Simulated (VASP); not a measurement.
A VASP calculation is set up with these files.

### POSCAR
```
MnSb
1
    2.0227467715    -3.5035002547     0.0000000000
    2.0227467715     3.5035002547     0.0000000000
    0.0000000000     0.0000000000     5.5280386294
Mn Sb
2 2
Direct
  0.0000000000   0.0000000000   0.5000000000
  0.0000000000   0.0000000000   0.0000000000
  0.3333330000   0.6666670000   0.2500000000
  0.6666670000   0.3333330000   0.7500000000
```

File KPOINTS:
```
Automatic
0
G
  9 9 6
0 0 0
```

**INCAR**
```
ALGO = Normal
EDIFF = 1E-7
EDIFFG = -0.01
ENCUT = 520
GGA = PE
IBRION = 2
ISIF = 4
ISMEAR = 1
ISPIN = 2
IVDW = 12
LASPH = .TRUE.
LCHARG = .FALSE.
LMAXMIX = 4
LORBIT = 10
LREAL = .FALSE.
LWAVE = .FALSE.
MAGMOM = 2*2.9 2*-0.1
NELM = 100
NSW = 30
PREC = Accurate
SIGMA = 0.1
SYSTEM = MnSb
```

POTCAR, in this order: Mn_pv Sb (PBE.64 set). Program: vasp_std.

Translate this PBE-D3(BJ) calculation to Quantum ESPRESSO's pw.x.

One equivalent input (not run):
```
&CONTROL
  calculation = 'vc-relax'
  pseudo_dir = './pseudo'
  outdir = './out'
  tprnfor = .true.
  tstress = .true.
  nstep = 30
  forc_conv_thr = 0.00039
/
&SYSTEM
  ibrav = 0
  nat = 4
  ntyp = 2
  ecutwfc = 96
  occupations = 'smearing'
  smearing = 'methfessel-paxton'
  degauss = 0.00735
  input_dft = 'pbe'
  vdw_corr = 'grimme-d3'
  dftd3_version = 4
  dftd3_threebody = .false.
  nspin = 2
  starting_magnetization(1) = 0.29
  starting_magnetization(2) = -0.01
/
&ELECTRONS
  conv_thr = 7.3e-09
  electron_maxstep = 100
/
&IONS
/
&CELL
  cell_dofree = 'shape'
/
ATOMIC_SPECIES
  Mn 54.938 Mn.upf
  Sb 121.760 Sb.upf
CELL_PARAMETERS angstrom
     2.0227468   -3.5035003    0.0000000
     2.0227468    3.5035003    0.0000000
     0.0000000    0.0000000    5.5280386
ATOMIC_POSITIONS crystal
  Mn   0.0000000  0.0000000  0.5000000
  Mn   0.0000000  0.0000000  0.0000000
  Sb   0.3333330  0.6666670  0.2500000
  Sb   0.6666670  0.3333330  0.7500000
K_POINTS automatic
  9 9 6 0 0 0
```
What does not carry over: the potentials are each code's own (VASP's PAW set, PseudoDojo norm-conserving files in pw.x), so ENCUT and ecutwfc are chosen apart and not converted; conv_thr bounds pw.x's estimated SCF error, while EDIFF bounds the energy change between steps; starting_magnetization is a fraction of the valence charge and MAGMOM a moment in μB, so they match only roughly; forc_conv_thr acts on force components and is met together with etot_conv_thr.

The compound is MnSb in the NiAs type structure. This cell is one point of a volume scan, at 1.03 of the reference volume. Symmetry was kept, so distortions that lower it aren't found.
